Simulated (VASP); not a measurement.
Method: PBEsol GGA with spin-orbit coupling, VASP's PBE PAW potentials (set 64) (plane waves; VASP).

A VASP calculation is set up with these files.

**INCAR**
```
SYSTEM=SnO
PREC=Accurate; ENCUT=520; LREAL=F
LASPH=T
EDIFF=1E-6; NELM=100; ALGO=Normal
LMAXMIX=4
ISMEAR=0; SIGMA=0.05
GGA=PS; GGA_COMPAT=F
MAGMOM=0 0 0 0 0 0 0 0 0 0 0 0
LSORBIT=T
LWAVE=F; LCHARG=F
```

**POSCAR**
```
SnO
1
    3.3195419886     0.0000000000     0.0000000000
    0.0000000000     5.7011499014     0.0000000000
    0.0000000000     0.0000000000     3.8137393448
Sn O
2 2
Direct
  0.0000000000   0.2356434178   0.5317366640
  0.5000000000   0.7643565822   0.0317366640
  0.0000000000   0.8820132740   0.7182633360
  0.5000000000   0.1179867260   0.2182633360
```

KPOINTS:
```
kpoints
0
G
  6 4 5
```

### KPOINTS_OPT
```
k-points along high-symmetry lines
5
Line-mode
Reciprocal
  0.000000   0.000000   0.000000 ! GAMMA
  0.500000   0.000000   0.000000 ! X

  0.500000   0.000000   0.000000 ! X
  0.500000   0.500000   0.000000 ! S

  0.500000   0.500000   0.000000 ! S
  0.000000   0.500000   0.000000 ! Y

  0.000000   0.500000   0.000000 ! Y
  0.000000   0.000000   0.000000 ! GAMMA

  0.000000   0.000000   0.000000 ! GAMMA
  0.000000   0.000000   0.500000 ! Z

  0.000000   0.000000   0.500000 ! Z
  0.500000   0.000000   0.500000 ! U

  0.500000   0.000000   0.500000 ! U
  0.500000   0.500000   0.500000 ! R

  0.500000   0.500000   0.500000 ! R
  0.000000   0.500000   0.500000 ! T

  0.000000   0.500000   0.500000 ! T
  0.000000   0.000000   0.500000 ! Z

  0.500000   0.000000   0.000000 ! X
  0.500000   0.000000   0.500000 ! U

  0.000000   0.500000   0.000000 ! Y
  0.000000   0.500000   0.500000 ! T

  0.500000   0.500000   0.000000 ! S
  0.500000   0.500000   0.500000 ! R
```

POTCAR, in this order: Sn_d O (PBE.64 set). Program: vasp_ncl.

The path is coarsely sampled, so an indirect gap can come out somewhat too large. Without a dispersion term in the relaxation, distances and binding between the weakly bound layers, chains or molecules are unreliable, and so is what depends on them.

Problem. Predict the energy per atom (σ→0), band gap (over mesh and band path).

Solution. 
| Item | Value |
|---|---|
| energy per atom (σ→0) | -5.978 eV/atom |
| band gap (over mesh and band path) | 1.11 eV |

OSZICAR:
```
...
DAV:  10    -0.239122536186E+02   -0.15810E-02   -0.17054E-02  6280   0.109E+00    0.164E-01
DAV:  11    -0.239128032085E+02   -0.54959E-03   -0.47102E-03  9552   0.744E-01    0.152E-01
DAV:  12    -0.239123399598E+02    0.46325E-03   -0.20020E-03  8936   0.513E-01    0.172E-02
DAV:  13    -0.239123644954E+02   -0.24536E-04   -0.26194E-04  6432   0.108E-01    0.166E-02
DAV:  14    -0.239123608629E+02    0.36325E-05   -0.15206E-05  7968   0.517E-02    0.743E-03
DAV:  15    -0.239123605609E+02    0.30199E-06   -0.46520E-06  6288   0.160E-02
   1 F= -.23912361E+02 E0= -.23912361E+02  d E =-.160701E-11  mag=    -0.0000    -0.0000    -0.0000
       N       E                     dE             ncg
```

The structure comes from a computed database's SnO entry (Pmn2_1); how it stands against other phases isn't given here. It was relaxed first, which changed the volume by -10 %.
